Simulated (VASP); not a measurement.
An input for the unnamed code (written as the equivalent of a VASP run, and not itself run):

Unnamed-code input:
```yaml
crystal:
  lattice:
    - [1.8600000, -3.2216140, 0.0000000]
    - [1.8600000, 3.2216140, 0.0000000]
    - [0.0000000, 0.0000000, 5.7000000]
  atoms:
    - { symbol: Mn, position: [0.0000000, 0.0000000, 0.5000000], spin: 3.6 }
    - { symbol: Mn, position: [0.0000000, 0.0000000, 0.0000000], spin: 3.6 }
    - { symbol: As, position: [0.3333330, 0.6666670, 0.2500000] }
    - { symbol: As, position: [0.6666670, 0.3333330, 0.7500000] }
kpoints:
  mp_grid: { grid: [9, 9, 5] }
hamiltonian:
  xc: pbe
  pseudopotentials: { kind: paw }
  hubbard:
    sites:
      - { species: Mn, l: d, u_eff: 4 }
magnetization: { spin_polarized: true }
scf:
  occupations: { method: methfessel_paxton, width: 0.1 }
  max_iter: 100
output: { forces: true, stress: true, eigenvalues: true }
```

Task: Write the VASP files for the same calculation (PBE+U).

Result: Several could match; the one computed here: 
**POSCAR**
```
MnAs
1
    1.8600000000    -3.2216140000     0.0000000000
    1.8600000000     3.2216140000     0.0000000000
    0.0000000000     0.0000000000     5.7000000000
Mn As
2 2
Direct
  0.0000000000   0.0000000000   0.5000000000
  0.0000000000   0.0000000000   0.0000000000
  0.3333330000   0.6666670000   0.2500000000
  0.6666670000   0.3333330000   0.7500000000
```

### KPOINTS
```
Automatic mesh
0
Gamma
9 9 5
0 0 0
```

INCAR:
```
ISMEAR=1
LDAU=.TRUE.
EDIFF=1E-6
LDAUTYPE=2   # Dudarev
LCHARG=.FALSE.
GGA=PE   # PBE
LDAUPRINT=1
LMAXMIX=4   # l cut-off of mixed one-centre charges
ENCUT=400   # plane-wave cut-off (eV)
LDAUJ=0 0
LASPH=.TRUE.   # aspherical one-centre terms
LREAL=.FALSE.   # projection in real space or not
ISPIN=2   # spin-polarised
ISIF=2
ALGO=Normal   # blocked Davidson
SYSTEM=MnAs
LORBIT=10
SIGMA=0.1   # width (eV)
PREC=Accurate
LDAUU=4.0 0
LDAUL=2 -1
NELM=100
MAGMOM=2*3.6 2*0.0
LWAVE=.FALSE.
```

POTCAR, in this order: Mn_pv As (PBE.64 set). Program: vasp_std.

Limits of the translation: each code has its own PAW files, so the cut-off isn't converted (ENCUT is set for VASP's; basis.ecutwfc is left out, and the unnamed code then takes the one that its files recommend); the unnamed code stops its SCF on the density residual and VASP on the energy change (EDIFF); the +U projectors differ, so the same U acts differently.

The compound is MnAs in the NiAs type structure. The cell was not relaxed at this level. The run is one of a series of settings (LDAU = .TRUE., LDAUJ = 0 0, LDAUL = 2 -1, LDAUTYPE = 2, LDAUU = 4.0 0 against the base run), some of them coarse on purpose.
